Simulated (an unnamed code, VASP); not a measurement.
**Two plane-wave programs on SiSnF2**

File INCAR:

```
ALGO = Fast ; DIPOL = 0.5 0.5 0.498
EDIFF = 1E-7 ; ENCUT = 520
GGA = PE ; IDIPOL = 3
ISIF = 2 ; ISMEAR = 0
IVDW = 12 ; LASPH = T
LCHARG = T ; LDIPOL = T
LELF = T ; LREAL = F
LVACPOTAV = T ; LVHAR = T
LWAVE = F ; NBANDS = 24
NELM = 100 ; PREC = Accurate
SIGMA = 0.1
```

The input KPOINTS:

```
k-points
0
Gamma
  6 6 1
```

Contents of POSCAR:

```
SiSnF2
1.0
    4.0825000000      0.0000000000      0.0000000000
   -2.0412500000      3.5355487109      0.0000000000
    0.0000000000      0.0000000000     32.0000000000
Si Sn F
1 1 2
Direct
    0.3333333333      0.6666666667      0.5130208333
    0.6666666667      0.3333333333      0.4869791667
    0.3333333333      0.6666666667      0.5655208333
    0.6666666667      0.3333333333      0.4257291667
```

Input for the unnamed code:

```yaml
crystal:
  lattice:
    - [4.0825, 0.0, 0.0]
    - [-2.04125, 3.5355487109, 0.0]
    - [0.0, 0.0, 32.0]
  atoms:
    - { symbol: Si, position: [0.3333333333, 0.6666666667, 0.5130208333] }
    - { symbol: Sn, position: [0.6666666667, 0.3333333333, 0.4869791667] }
    - { symbol: F, position: [0.3333333333, 0.6666666667, 0.5655208333] }
    - { symbol: F, position: [0.6666666667, 0.3333333333, 0.4257291667] }
  periodic: [true, true, false]
basis:
  ecutwfc: 420
kpoints:
  mp_grid: { grid: [6, 6, 1] }
hamiltonian:
  xc: pbe
  dispersion: d3bj
scf:
  occupations: { method: gaussian, width: 0.1 }
output:
  forces: true
  stress: true
  eigenvalues: true
```

The cell was built by a generator and needn't be a form met in nature.

Alike in both runs: task single point; functional PBE; dispersion D3(BJ); k mesh 6 × 6 × 1; occupations gaussian, width 0.1 eV; no spin polarisation.

|  | VASP | unnamed code |
| --- | --- | --- |
| version | VASP 6.6.1 | unnamed code |
| potentials or method | VASP PAW PBE potentials, release 64 (Si, Sn_d, F) | scalar-relativistic, plane waves, PAW |
| plane-wave cutoff (eV) | 520 | 420 |
| valence electrons in the cell | 32 | 32 |

|  | VASP | unnamed code | unnamed code less VASP |
| --- | --- | --- | --- |
| gap on the k mesh at the Fermi level (eV) | 0.33 | 0.33 | +0.003 |
| least direct gap on the mesh (eV) | 0.33 | 0.33 | +0.003 |
| rms of the force components (eV/Å) | 0.459 | 0.540 | +0.0807 |

Atom by atom the forces differ by 0.092 eV/Å (rms over components). With one functional, cell and mesh, what is left measures potentials, basis and numerics.

Caveats: spin-orbit coupling is left out, which moves the levels of the heavy elements.
